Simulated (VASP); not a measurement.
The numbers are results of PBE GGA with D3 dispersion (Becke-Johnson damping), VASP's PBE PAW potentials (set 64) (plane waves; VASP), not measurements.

VASP input:

**POSCAR**
```
C on Sb
1.0
  4.2608450000   0.0000000000   0.0000000000
 -2.1304220000   3.6900000000   0.0000000000
  0.0000000000   0.0000000000  23.1630900000
Sb C
4 6
Direct
  0.0000000000   0.0000000000   0.3144125975
  0.3333330000   0.6666670000   0.3819063818
  0.6666670000   0.3333330000   0.4748714258
  0.0000000000   0.0000000000   0.5417136977
  0.3332378921   0.9997556566   0.6823253162
  0.3332378921   0.3334822355   0.6823253162
  0.6665177645   0.6667621079   0.6823253162
  0.6665177645   0.9997556566   0.6823253162
  0.0002443434   0.3334822355   0.6823253162
  0.0002443434   0.6667621079   0.6823253162
```

KPOINTS:
```
Automatic mesh
0
Gamma
  7 7 1
```

### INCAR
```
ALGO=Normal
DIPOL=0.5 0.5 0.5
EDIFF=1E-6
ENCUT=450
GGA=PE
IDIPOL=3
ISMEAR=1
IVDW=12
LASPH=.TRUE.
LCHARG=.FALSE.
LDIPOL=.TRUE.
LMAXMIX=4
LORBIT=11
LREAL=Auto
LVHAR=.TRUE.
LWAVE=.FALSE.
NELM=100
NELMIN=4
PREC=Normal
SIGMA=0.1
SYMPREC=1E-4
SYSTEM=C on Sb
```

POTCAR, in this order: Sb C (PBE.64 set). Program: vasp_std. Read from the step before: WAVECAR.

The resulting files:

File OSZICAR:
```
       N       E                     dE             d eps       ncg     rms          rms(c)
DAV:   1    -0.714844282363E+02   -0.71484E+02   -0.22308E-04   548   0.569E-02    0.173E-02
DAV:   2    -0.714845942206E+02   -0.16598E-03   -0.17331E-03   624   0.155E-01    0.386E-02
DAV:   3    -0.714843712029E+02    0.22302E-03   -0.75791E-04   628   0.107E-01    0.255E-03
DAV:   4    -0.714843723779E+02   -0.11750E-05   -0.80771E-06   488   0.109E-02    0.133E-03
DAV:   5    -0.714843722921E+02    0.85802E-07   -0.36862E-07   308   0.317E-03
   1 F= -.73714974E+02 E0= -.73715027E+02  d E =0.160164E-03
```

**OUTCAR**
```
------------------------ aborting loop because EDIFF is reached ----------------------------------------
 Edisp (eV)   -2.23060
  FORCE on cell =-STRESS in cart. coord.  units (eV):
  Direction    XX          YY          ZZ          XY          YZ          ZX
  --------------------------------------------------------------------------------------
  Total       0.56490     0.56490     1.35205     0.00000     0.00000     0.00000
  in kB       2.48521     2.48521     5.94817     0.00000     0.00000     0.00000
  external pressure =        3.64 kB  Pullay stress =        0.00 kB
  volume of cell :      364.18
      direct lattice vectors                 reciprocal lattice vectors
     4.260845000  0.000000000  0.000000000     0.234695231  0.135501323  0.000000000
    -2.130422000  3.690000000  0.000000000     0.000000000  0.271002710  0.000000000
     0.000000000  0.000000000 23.163090000     0.000000000  0.000000000  0.043172133
 POSITION                                       TOTAL-FORCE (eV/Angst)
 -----------------------------------------------------------------------------------
      0.00000      0.00000      7.28277        -0.000000     -0.000000     -0.136178
     -0.00000      2.46000      8.84613        -0.000000     -0.000000     -0.110500
      2.13042      1.23000     10.99949        -0.000000     -0.000000      0.191957
      0.00000      0.00000     12.54776        -0.000000     -0.000000     -0.137027
     -0.71003      3.68910     15.80476         0.004143      0.012711      0.031958
      0.70942      1.23055     15.80476         0.013080     -0.002768      0.031958
      1.41944      2.46035     15.80476         0.008937     -0.009943      0.031958
      0.71003      3.68910     15.80476        -0.004143      0.012711      0.031958
     -0.70942      1.23055     15.80476        -0.013080     -0.002768      0.031958
     -1.41944      2.46035     15.80476        -0.008937     -0.009943      0.031958
 -----------------------------------------------------------------------------------
    total drift:                                0.000003      0.000001      0.000089
  FREE ENERGIE OF THE ION-ELECTRON SYSTEM (eV)
  ---------------------------------------------------
  free  energy   TOTEN  =       -73.7149740990 eV

  energy  without entropy=      -73.7151342627  energy(sigma->0) =      -73.71502749

 total charge

# of ion       s       p       d       tot
------------------------------------------
    1        1.214   1.158   0.022   2.395
    2        1.203   1.151   0.041   2.394
    3        1.200   1.160   0.041   2.400
    4        1.223   1.156   0.024   2.403
    5        0.867   1.795   0.000   2.661
    6        0.867   1.795   0.000   2.661
    7        0.867   1.795   0.000   2.661
    8        0.867   1.795   0.000   2.661
    9        0.867   1.795   0.000   2.661
   10        0.867   1.795   0.000   2.661
--------------------------------------------------
tot         10.039  15.392   0.128  25.560
```
(Selected blocks of OUTCAR.)

This is a static run, converged in its electrons: the atoms were held fixed, and forces of up to 0.19 eV/Å remain on them.  At this cut-off the stress carries a Pulay error, which pulls relaxed volumes low.

The cell is a stack of two materials, a graphene sheet on a thin antimony slab, on one in-plane lattice, so the slab is strained.
